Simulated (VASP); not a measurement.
Consider the following.

```yaml
crystal:
  lattice:
    - [0.00000, 2.57633, 2.57633]
    - [2.57633, 0.00000, 2.57633]
    - [2.57633, 2.57633, 0.00000]
  atoms:
    - { symbol: Sc, position: [0.50000, 0.50000, 0.50000] }
    - { symbol: S, position: [0.00000, 0.00000, 0.00000] }
```

Level of theory: PBEsol GGA, VASP's PBE PAW potentials (set 64) (plane waves; VASP 6.6.1). Numerical set-up: 400 eV cut-off, 12 bands, 14×14×14 Γ-centred mesh, tetrahedra with Blöchl corrections, potentials Sc_sv S.

Question: Tabulate the total density of states (states/eV per cell) against energy (eV; zero at the valence-band maximum or, without a gap, the Fermi level).

Answer: 
```json
[
 {"E (eV)": "-9.97", "DOS (states/eV)": "0.00"},
 {"E (eV)": "-9.77", "DOS (states/eV)": "0.00"},
 {"E (eV)": "-9.67", "DOS (states/eV)": "0.00"},
 {"E (eV)": "-9.46", "DOS (states/eV)": "0.00"},
 {"E (eV)": "-9.26", "DOS (states/eV)": "0.00"},
 {"E (eV)": "-9.16", "DOS (states/eV)": "0.00"},
 {"E (eV)": "-8.95", "DOS (states/eV)": "0.00"},
 {"E (eV)": "-8.75", "DOS (states/eV)": "0.00"},
 {"E (eV)": "-8.65", "DOS (states/eV)": "0.00"},
 {"E (eV)": "-8.44", "DOS (states/eV)": "0.00"},
 {"E (eV)": "-8.24", "DOS (states/eV)": "0.00"},
 {"E (eV)": "-8.14", "DOS (states/eV)": "0.00"},
 {"E (eV)": "-7.93", "DOS (states/eV)": "0.00"},
 {"E (eV)": "-7.73", "DOS (states/eV)": "0.00"},
 {"E (eV)": "-7.63", "DOS (states/eV)": "0.03"},
 {"E (eV)": "-7.42", "DOS (states/eV)": "0.30"},
 {"E (eV)": "-7.22", "DOS (states/eV)": "0.52"},
 {"E (eV)": "-7.12", "DOS (states/eV)": "0.64"},
 {"E (eV)": "-6.91", "DOS (states/eV)": "0.96"},
 {"E (eV)": "-6.71", "DOS (states/eV)": "1.62"},
 {"E (eV)": "-6.61", "DOS (states/eV)": "1.91"},
 {"E (eV)": "-6.40", "DOS (states/eV)": "2.38"},
 {"E (eV)": "-6.20", "DOS (states/eV)": "0.98"},
 {"E (eV)": "-6.10", "DOS (states/eV)": "0.61"},
 {"E (eV)": "-5.89", "DOS (states/eV)": "0.59"},
 {"E (eV)": "-5.69", "DOS (states/eV)": "1.35"},
 {"E (eV)": "-5.59", "DOS (states/eV)": "1.52"},
 {"E (eV)": "-5.38", "DOS (states/eV)": "1.68"},
 {"E (eV)": "-5.18", "DOS (states/eV)": "2.10"},
 {"E (eV)": "-5.08", "DOS (states/eV)": "2.94"},
 {"E (eV)": "-4.87", "DOS (states/eV)": "3.92"},
 {"E (eV)": "-4.67", "DOS (states/eV)": "2.49"},
 {"E (eV)": "-4.57", "DOS (states/eV)": "2.23"},
 {"E (eV)": "-4.37", "DOS (states/eV)": "1.74"},
 {"E (eV)": "-4.16", "DOS (states/eV)": "1.03"},
 {"E (eV)": "-4.06", "DOS (states/eV)": "0.79"},
 {"E (eV)": "-3.85", "DOS (states/eV)": "0.51"},
 {"E (eV)": "-3.65", "DOS (states/eV)": "0.34"},
 {"E (eV)": "-3.55", "DOS (states/eV)": "0.28"},
 {"E (eV)": "-3.35", "DOS (states/eV)": "0.16"},
 {"E (eV)": "-3.14", "DOS (states/eV)": "0.08"},
 {"E (eV)": "-2.94", "DOS (states/eV)": "0.00"},
 {"E (eV)": "-2.83", "DOS (states/eV)": "0.00"},
 {"E (eV)": "-2.63", "DOS (states/eV)": "0.00"},
 {"E (eV)": "-2.43", "DOS (states/eV)": "0.00"},
 {"E (eV)": "-2.33", "DOS (states/eV)": "0.00"},
 {"E (eV)": "-2.12", "DOS (states/eV)": "0.06"},
 {"E (eV)": "-1.92", "DOS (states/eV)": "0.14"},
 {"E (eV)": "-1.81", "DOS (states/eV)": "0.17"},
 {"E (eV)": "-1.61", "DOS (states/eV)": "0.23"},
 {"E (eV)": "-1.41", "DOS (states/eV)": "0.29"},
 {"E (eV)": "-1.31", "DOS (states/eV)": "0.33"},
 {"E (eV)": "-1.10", "DOS (states/eV)": "0.40"},
 {"E (eV)": "-0.90", "DOS (states/eV)": "0.48"},
 {"E (eV)": "-0.80", "DOS (states/eV)": "0.53"},
 {"E (eV)": "-0.59", "DOS (states/eV)": "0.63"},
 {"E (eV)": "-0.39", "DOS (states/eV)": "0.79"},
 {"E (eV)": "-0.29", "DOS (states/eV)": "0.87"},
 {"E (eV)": "-0.08", "DOS (states/eV)": "0.99"},
 {"E (eV)": "0.12", "DOS (states/eV)": "1.10"},
 {"E (eV)": "0.22", "DOS (states/eV)": "1.17"},
 {"E (eV)": "0.43", "DOS (states/eV)": "1.45"},
 {"E (eV)": "0.63", "DOS (states/eV)": "1.67"},
 {"E (eV)": "0.73", "DOS (states/eV)": "1.81"},
 {"E (eV)": "0.94", "DOS (states/eV)": "1.83"},
 {"E (eV)": "1.14", "DOS (states/eV)": "2.24"},
 {"E (eV)": "1.24", "DOS (states/eV)": "2.32"},
 {"E (eV)": "1.45", "DOS (states/eV)": "3.12"},
 {"E (eV)": "1.65", "DOS (states/eV)": "3.44"},
 {"E (eV)": "1.75", "DOS (states/eV)": "3.49"},
 {"E (eV)": "1.96", "DOS (states/eV)": "4.55"},
 {"E (eV)": "2.16", "DOS (states/eV)": "3.95"},
 {"E (eV)": "2.26", "DOS (states/eV)": "4.53"}
]
```
Within 2 eV below the Fermi level the largest weight inside VASP's projection spheres is Sc d. The run held only four bands above the S 3p states, too few for all five Sc d bands, so the density of states towards the top of the table may be too low, and the table stops before the bands run out.

The structure comes from a computed database's ScS entry (Fm-3m); how it stands against other phases isn't given here. It was relaxed first. The electron count is odd and the run is not spin-polarised, which forces a metal.
